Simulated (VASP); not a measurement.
Calculation: LDA (Ceperley-Alder, Perdew-Zunger), VASP's LDA PAW potentials (set 64) (plane waves; VASP). Each cell was relaxed at this level, without spin-orbit coupling.

Problem. Which of these comes out without a gap?
A) Al, Fm-3m (225)
B) MgSe, Fm-3m (225)
C) GaAs, F-43m (216)
D) InP, F-43m (216)

Solution. A, Al, Fm-3m (225). The others have gaps of 0.53 eV (GaAs, F-43m (216)), 1.71 eV (MgSe, Fm-3m (225)), 0.60 eV (InP, F-43m (216)).
